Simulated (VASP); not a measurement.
# YPt3 (Pm-3m) in VASP: a series of runs, part 2 of 2

VASP 6.6.1.

## 3. Relaxation of cell and atoms, PBEsol

This run uses another cell than the first one, of 16.93 Å³/atom.

Contents of INCAR:

```
SYSTEM = YPt3
  PREC = Accurate
  ENCUT = 600
  EDIFF = 1E-7
  ISMEAR = 0
  SIGMA = 0.1
  LREAL = .FALSE.
  LASPH = .TRUE.
  NELM = 60
  ALGO = Fast
  ISIF = 3
  LWAVE = .FALSE.
  LCHARG = .FALSE.
  GGA = PS
  IBRION = 2
  NSW = 100
  EDIFFG = -0.005
```

Contents of KPOINTS:

```
Automatic mesh
0
G
  10 10 10
  0 0 0
```

Contents of POSCAR:

```
YPt3
1.0
    4.0761012994      0.0000000000      0.0000000000
    0.0000000000      4.0761012994      0.0000000000
    0.0000000000      0.0000000000      4.0761012994
Y Pt
1 3
Direct
    0.0000000000      0.0000000000      0.0000000000
    0.0000000000      0.5000000000      0.5000000000
    0.5000000000      0.5000000000      0.0000000000
    0.5000000000      0.0000000000      0.5000000000
```

Potentials or basis: VASP PAW PBE potentials, release 64 (Y_sv, Pt).

The run is started by

```bash
> cat potpaw_PBE.64/Y_sv/POTCAR potpaw_PBE.64/Pt/POTCAR > POTCAR
> mpirun -np 1 vasp_std > vasp.out
```

OUTCAR:

```text
SYSTEM = YPt3
   PREC = Accurate
   ENCUT = 600
   EDIFF = 1E-7
   ISMEAR = 0
   LREAL = .FALSE.
   LASPH = .TRUE.
   NELM = 60
   ISIF = 3
   GGA = PS
   IBRION = 2
   NSW = 100
   EDIFFG = -0.005

 ion  position               nearest neighbor table
   1  0.000  0.000  0.000-   2 2.88   3 2.88   4 2.88   2 2.88   4 2.88   2 2.88   3 2.88   2 2.88
                             3 2.88   4 2.88   4 2.88   3 2.88
   2  0.000  0.500  0.500-   1 2.88   3 2.88   4 2.88   1 2.88   3 2.88   1 2.88   4 2.88   1 2.88
                             3 2.88   4 2.88   3 2.88   4 2.88
   3  0.500  0.500  0.000-   1 2.88   2 2.88   4 2.88   2 2.88   4 2.88   1 2.88   4 2.88   4 2.88
                             1 2.88   2 2.88   2 2.88   1 2.88
   4  0.500  0.000  0.500-   1 2.88   2 2.88   3 2.88   1 2.88   3 2.88   2 2.88   3 2.88   3 2.88
                             1 2.88   2 2.88   1 2.88   2 2.88

  LATTYP: Found a simple cubic cell.
 ALAT       =     4.0761012994

  Lattice vectors:

 A1 = (   4.0761012994,   0.0000000000,   0.0000000000)
 A2 = (   0.0000000000,   4.0761012994,   0.0000000000)
 A3 = (   0.0000000000,   0.0000000000,   4.0761012994)

Analysis of symmetry for initial positions (statically):
[... 183 lines left out ...]

  FORCE on cell =-STRESS in cart. coord.  units (eV):
  Direction    XX          YY          ZZ          XY          YZ          ZX
  --------------------------------------------------------------------------------------
  -------------------------------------------------------------------------------------
  Total       -0.9373785     -0.9373785     -0.9373785      0.0000000     -0.0000000      0.0000000
  in kB      -22.1763798    -22.1763798    -22.1763798      0.0000000     -0.0000000      0.0000000
  external PRESSURE =     -22.1763798 kB  Pullay stress =       0.0000000 kB
[... 63 lines left out ...]
--------------------------------------- Ionic step        3  -------------------------------------------

 number of electron      41.0000005 magnetization

 Free energy of the ion-electron system (eV)
  ---------------------------------------------------
  ext. energy  EPLUGINS =         0.00000000
  ---------------------------------------------------
  free energy    TOTEN  =       -31.69636972 eV

  energy without entropy =      -31.68140704  energy(sigma->0) =      -31.68888838

 E-fermi :   8.6562     XC(G=0): -12.8860

 val. band max:        8.6507518046   @ k =   0.5000   0.5000   0.5000
 cond. band min:       8.6648881606   @ k =   0.5000   0.1000   0.1000
 fundamental gap:      0.0141363561
 Fermi energy:         8.6561943502

 k-point     1 :       0.0000    0.0000    0.0000
  band No.  band energies     occupation
      1     -32.4646      2.00000
      2     -12.6024      2.00000
      3     -12.6024      2.00000
      4     -12.6024      2.00000
      5       0.1918      2.00000
      6       2.8385      2.00000
[... 637 lines left out ...]
     23      11.3917      0.00000
     24      12.1711      0.00000

 [... further k-points ...]
[... 5 lines left out ...]
  --------------------------------------------------------------------------------------
  -------------------------------------------------------------------------------------
  Total       -0.0030057     -0.0030057     -0.0030057     -0.0000000     -0.0000000     -0.0000000
  in kB       -0.0719348     -0.0719348     -0.0719348     -0.0000000     -0.0000000     -0.0000000
  external PRESSURE =      -0.0719348 kB  Pullay stress =       0.0000000 kB
[... 19 lines left out ...]
  FREE ENERGIE OF THE ION-ELECTRON SYSTEM (eV)
  ---------------------------------------------------
  free  energy   TOTEN  =       -31.6963697154 eV

  energy  without entropy=      -31.6814070387  energy(sigma->0) =      -31.68888838

 reached required accuracy - stopping structural energy minimisation
```

OSZICAR:

```text
N       E                     dE             d eps       ncg     rms          rms(c)
DAV:   1     0.263572375889E+03    0.26357E+03   -0.23459E+04  2688   0.187E+03
[... 56 lines left out ...]
RMM:  14    -0.316963961305E+02   -0.51446E-05   -0.76026E-05  3831   0.516E-02    0.654E-02
RMM:  15    -0.316963872182E+02    0.89123E-05   -0.19429E-05  3572   0.177E-02    0.617E-02
RMM:  16    -0.316963754565E+02    0.11762E-04   -0.96596E-06  3283   0.221E-02    0.366E-02
RMM:  17    -0.316963711563E+02    0.43002E-05   -0.63625E-06  3135   0.168E-02    0.219E-02
RMM:  18    -0.316963698217E+02    0.13346E-05   -0.28484E-06  3130   0.945E-03    0.108E-02
RMM:  19    -0.316963696636E+02    0.15803E-06   -0.13919E-06  2614   0.668E-03    0.274E-03
RMM:  20    -0.316963697154E+02   -0.51744E-07   -0.30760E-07  1892   0.262E-03
   3 F= -.31696370E+02 E0= -.31688888E+02  d E =-.550142E-02
```

CONTCAR:

```text
YPt3
   1.00000000000000
     4.0604271628390363    0.0000000000000000    0.0000000000000000
     0.0000000000000000    4.0604271628390363    0.0000000000000000
    -0.0000000000000000   -0.0000000000000000    4.0604271628390363
  Y               Pt
     1     3
Direct
     0.0000000000000000    0.0000000000000000    0.0000000000000000
     0.0000000000000000    0.5000000000000000    0.5000000000000000
     0.5000000000000000    0.5000000000000000    0.0000000000000000
     0.5000000000000000    0.0000000000000000    0.5000000000000000

  0.00000000E+00  0.00000000E+00  0.00000000E+00
  0.00000000E+00  0.00000000E+00  0.00000000E+00
  0.00000000E+00  0.00000000E+00  0.00000000E+00
  0.00000000E+00  0.00000000E+00  0.00000000E+00
```

Run time: 14 min. Hardware: 1 thread of Oxide Virtual Turin-like, shared host; peak memory 0.28 GiB.

What came out:

```
Free energy                           : -31.6964 eV
Relaxed volume                        : 16.74 Å³/atom
Relaxed cell                          : a = 4.060 Å, b = 4.060 Å, c = 4.060 Å, α = 90.00°, β = 90.00°, γ = 90.00°
Space group after relaxing (to 0.1 Å) : Pm-3m (No. 221)
Energy gained by relaxing             : 1.4 meV/atom
Ionic steps                           : 3
Pressure after relaxing               : 0.0 GPa
Band gap on the k mesh                : zero (an odd number of electrons rules out a gap without spin polarisation)
```

The path:
```
step  energy change (eV)  largest force (eV/Å)  pressure (GPa)  volume (Å³)
   1              0.0000                0.0000           -2.22        67.72
   2              0.0158                0.0000            4.70        65.45
   3             -0.0055                0.0000           -0.01        66.94
```

Final structure:
```
CELL_PARAMETERS angstrom
4.06043 0.00000 0.00000
0.00000 4.06043 0.00000
0.00000 0.00000 4.06043
ATOMIC_POSITIONS crystal
Y 0.00000 0.00000 0.00000
Pt 0.00000 0.50000 0.50000
Pt 0.50000 0.50000 0.00000
Pt 0.50000 0.00000 0.50000
```

Levels at points of the mesh, in eV from the Fermi level:
| k point | band 17 | band 18 | band 19 | band 20 | band 21 | band 22 | band 23 | band 24 |
| --- | --- | --- | --- | --- | --- | --- | --- | --- |
| (0.00, 0.00, 0.00) | -0.07 | 0.40 | 0.40 | 0.40 | 2.87 | 2.87 | 2.87 | 4.11 |
| (0.50, 0.00, 0.00) | -1.90 | -1.81 | -1.81 | -0.76 | 0.41 | 2.29 | 2.29 | 3.51 |
| (0.50, 0.50, 0.00) | -2.15 | -2.15 | -1.64 | -1.49 | -1.08 | 1.86 | 1.86 | 3.29 |
| (0.50, 0.50, 0.50) | -0.27 | -0.01 | -0.01 | -0.01 | 1.36 | 1.36 | 1.36 | 2.75 |

Caveat: the PAW data sets were made with another functional, which shifts forces and pressure a little; spin-orbit coupling is left out, which moves the levels of the heavy elements.
